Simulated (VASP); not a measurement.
Level of theory: r2SCAN meta-GGA, VASP's PBE PAW potentials (set 64) (plane waves; VASP).

VASP input:

**INCAR**
```
! general
SYSTEM  = SrCl2(110) slab
PREC    = Normal
ENCUT   = 400
LREAL   = .False.
LASPH   = .True.

! electronic loop
EDIFF   = 1E-6
NELM    = 100
NELMIN  = 4
ALGO    = Normal
LMAXMIX = 4
LMIXTAU = .True.

! smearing
ISMEAR  = 0
SIGMA   = 0.05

! functional
METAGGA = R2SCAN

! output
LWAVE   = .False.
LCHARG  = .False.
LORBIT  = 11
LVHAR   = .True.

! other
LDIPOL  = .True.
IDIPOL  = 3
DIPOL   = 0.5 0.5 0.5
```

File KPOINTS:
```
Automatic mesh
0
G
 4 3 1
0 0 0
```

File POSCAR:
```
SrCl2(110) slab
4.9465110
  0.9999999034   0.0000000000   0.0000000000
  0.0000000000   1.4142135211   0.0000000000
  0.0000000000   0.0000000000   5.0391408142
Sr Cl
4 8
Cartesian
  0.0000000000   1.4142135211   1.8046974776
  0.4999999517   0.7071067606   2.2643070712
  0.0000000000   1.4142135211   2.7748337430
  0.4999999517   0.7071067606   3.2344433366
  0.4999999517   0.3438717287   1.7575324303
  0.0000000000   0.3513009361   2.2668341832
  0.0000000000   1.0629125850   2.2668341832
  0.4999999517   1.0703417924   1.7575324303
  0.4999999517   0.3558058245   2.7723066310
  0.0000000000   0.3632350319   3.2816083839
  0.0000000000   1.0509784892   3.2816083839
  0.4999999517   1.0584076967   2.7723066310
```

POTCAR, in this order: Sr_sv Cl (PBE.64 set). Program: vasp_std. Read from the step before: WAVECAR.

The run wrote:

File OUTCAR:
```
 ion  position               nearest neighbor table
   1  0.000  0.000  0.358-   6 2.87   7 2.87   5 3.01   8 3.01   5 3.01   8 3.01   3 4.80   2 4.85
                             2 4.85   2 4.85   2 4.85
   2  0.500  0.500  0.449-   6 3.04   7 3.04   6 3.04   7 3.04   9 3.06  12 3.06   5 3.08   8 3.08
                             4 4.80   1 4.85   1 4.85   1 4.85   1 4.85   3 4.97   3 4.97   3 4.97
   3  0.000  0.000  0.551-   9 3.04  12 3.04   9 3.04  12 3.04   6 3.06   7 3.06  11 3.08  10 3.08
                             1 4.80   4 4.85   4 4.85   4 4.85   4 4.85   2 4.97   2 4.97   2 4.97
   4  0.500  0.500  0.642-   9 2.87  12 2.87  11 3.01  10 3.01  10 3.01  11 3.01   2 4.80   3 4.85
                             3 4.85   3 4.85   3 4.85
   5  0.500  0.243  0.349-   1 3.01   1 3.01   2 3.08
   6  0.000  0.248  0.450-   1 2.87   2 3.04   2 3.04   3 3.06
   7  0.000  0.752  0.450-   1 2.87   2 3.04   2 3.04   3 3.06
   8  0.500  0.757  0.349-   1 3.01   1 3.01   2 3.08
   9  0.500  0.252  0.550-   4 2.87   3 3.04   3 3.04   2 3.06
  10  0.000  0.257  0.651-   4 3.01   4 3.01   3 3.08
  11  0.000  0.743  0.651-   4 3.01   4 3.01   3 3.08
  12  0.500  0.748  0.550-   4 2.87   3 3.04   3 3.04   2 3.06
  LATTYP: Found a simple orthorhombic cell.
 ALAT       =     4.9465105223
 B/A-ratio  =     1.4142136577
 C/A-ratio  =     5.0391413008
 Subroutine PRICEL returns:
 Original cell was already a primitive cell.
 Subroutine GETGRP returns: Found  8 space group operations
The static configuration has the point symmetry C_2v.
 The point group associated with its full space group is D_2h.
The dynamic configuration has the point symmetry C_2v.
 Subroutine INISYM returns: Found  8 space group operations
 Subroutine IBZKPT returns following result:
 Found      6 irreducible k-points:

 Following reciprocal coordinates:
            Coordinates               Weight
  0.000000  0.000000  0.000000      1.000000
  0.250000  0.000000  0.000000      2.000000
  0.500000  0.000000  0.000000      1.000000
  0.000000  0.333333  0.000000      2.000000
  0.250000  0.333333  0.000000      4.000000
  0.500000  0.333333  0.000000      2.000000
   k-points           NKPTS =      6   k-points in BZ     NKDIM =      6   number of bands    NBANDS=     57
   number of dos      NEDOS =    301   number of ions     NIONS =     12
   total plane-waves  NPLWV = 108864
   dimension x,y,z NGX =    24 NGY =   36 NGZ =  126
   dimension x,y,z NGXF=    48 NGYF=   72 NGZF=  252
   ions per type =               4   8
   PREC   = normal    normal or accurate (medium, high low for compatibility)
   ISTART =      1    job   : 0-new  1-cont  2-samecut
   ICHARG =      0    charge: 1-file 2-atom 10-const
   ISPIN  =      1    spin polarized calculation?
   LNONCOLLINEAR =      F non collinear calculations
   LSORBIT =      F    spin-orbit coupling
   INIWAV =      1    electr: 0-lowe 1-rand  2-diag
   ENCUT  =  400.0 eV  29.40 Ry    5.42 a.u.   8.07 11.41 40.65*2*pi/ulx,y,z
   NELM   =    100;   NELMIN=  4; NELMDL=  0     # of ELM steps
   EDIFF  = 0.1E-05   stopping-criterion for ELM
   LREAL  =      F    real-space projection
   NLSPLINE    = F    spline interpolate recip. space projectors
   LMAXMIX     =    4 max onsite mixed and CHGCAR
   VOSKOWN=      0    Vosko Wilk Nusair interpolation
   EDIFFG = 0.1E-04   stopping-criterion for IOM
   NSW    =      0    number of steps for IOM
   NBLOCK =      1;   KBLOCK =      1    inner block; outer block
   IBRION =     -1    ionic relax: 0-MD 1-quasi-New 2-CG
   NFREE  =      0    steps in history (QN), initial steepest desc. (CG)
   ISIF   =      2    stress and relaxation
   ISYM   =      2    0-nonsym 1-usesym 2-fastsym
   TEIN   =    0.0    initial temperature
   TEBEG  =    0.0;   TEEND  =   0.0 temperature during run
   SMASS  =  -3.00    Nose mass-parameter (am)
   PSTRESS=    0.0 pullay stress
   NELECT =      96.0000    total number of electrons
   EFERMI =   0.00;   METHOD = LEGACY
   ISMEAR =     0;   SIGMA  =   0.05  broadening in eV -4-tet -1-fermi 0-gaus
   IALGO  =     38    algorithm
   LDIAG  =      T    sub-space diagonalisation (order eigenvalues)
...
```

### OSZICAR
```
       N       E                     dE             d eps       ncg     rms          rms(c)
DAV:   1    -0.141246091761E+03   -0.14125E+03   -0.79955E-06   669   0.151E-02    0.942E-04
DAV:   2    -0.141246091373E+03    0.38752E-06   -0.39275E-07   488   0.374E-03    0.576E-04
DAV:   3    -0.141246091521E+03   -0.14830E-06   -0.23448E-07   487   0.293E-03    0.249E-04
DAV:   4    -0.141246093282E+03   -0.17602E-05   -0.19104E-07   470   0.293E-03    0.109E-04
DAV:   5    -0.141246092304E+03    0.97738E-06   -0.23996E-07   430   0.328E-03
   1 F= -.14124609E+03 E0= -.14124609E+03  d E =-.269606E-15
```

OUTCAR:
```
------------------------ aborting loop because EDIFF is reached ----------------------------------------
  FORCE on cell =-STRESS in cart. coord.  units (eV):
  Direction    XX          YY          ZZ          XY          YZ          ZX
  --------------------------------------------------------------------------------------
  Total       -5.6782531      0.6046209     -0.2263123      0.0000000      0.0000000      0.0000000
  in kB      -10.5476801      1.1231179     -0.4203881      0.0000000      0.0000000      0.0000000
  external PRESSURE =      -3.2816501 kB  Pullay stress =       0.0000000 kB
  volume of cell :      862.52
      direct lattice vectors                 reciprocal lattice vectors
     4.946510522  0.000000000  0.000000000     0.202162716  0.000000000  0.000000000
     0.000000000  6.995422739  0.000000000     0.000000000  0.142950617  0.000000000
     0.000000000  0.000000000 24.926165468     0.000000000  0.000000000  0.040118485
 POSITION                                       TOTAL-FORCE (eV/Angst)
 -----------------------------------------------------------------------------------
      0.00000      0.00000      8.92696        -0.000000      0.000000     -0.022971
      2.47326      3.49771     11.20042        -0.000000      0.000000     -0.451389
      0.00000      0.00000     13.72575        -0.000000      0.000000      0.451389
      2.47326      3.49771     15.99921        -0.000000      0.000000      0.022971
      2.47326      1.70097      8.69365         0.000000      0.025273      0.004715
      0.00000      1.73771     11.21292         0.000000      0.140638      0.256796
      0.00000      5.25771     11.21292        -0.000000     -0.140638      0.256796
      2.47326      5.29446      8.69365        -0.000000     -0.025273      0.004715
      2.47326      1.76000     13.71325        -0.000000     -0.140638     -0.256796
      0.00000      1.79675     16.23251        -0.000000     -0.025273     -0.004715
      0.00000      5.19868     16.23251        -0.000000      0.025273     -0.004715
      2.47326      5.23543     13.71325         0.000000      0.140638     -0.256796
 -----------------------------------------------------------------------------------
    total drift:                                0.000000      0.000000     -0.000000
  FREE ENERGIE OF THE ION-ELECTRON SYSTEM (eV)
  ---------------------------------------------------
  free  energy   TOTEN  =      -141.2460923042 eV

  energy  without entropy=     -141.2460923042  energy(sigma->0) =     -141.24609230

 total charge

# of ion       s       p       d       tot
------------------------------------------
    1        1.996   5.854   0.144   7.994
    2        1.994   5.853   0.129   7.976
    3        1.994   5.853   0.129   7.976
    4        1.996   5.854   0.144   7.994
    5        1.597   3.591   0.000   5.188
    6        1.599   3.619   0.000   5.218
    7        1.599   3.619   0.000   5.218
    8        1.597   3.591   0.000   5.188
    9        1.599   3.619   0.000   5.218
   10        1.597   3.591   0.000   5.188
   11        1.597   3.591   0.000   5.188
   12        1.599   3.619   0.000   5.218
--------------------------------------------------
tot         20.767  52.251   0.546  73.564
```
(Selected blocks of OUTCAR.)

This is a single-point run (NSW = 0): the electronic loop converged, but the atoms are not at their relaxed positions, with forces of up to 0.45 eV/Å left.

The cell is a thin slab with vacuum, built from SrCl2 (fluorite): (110) face.
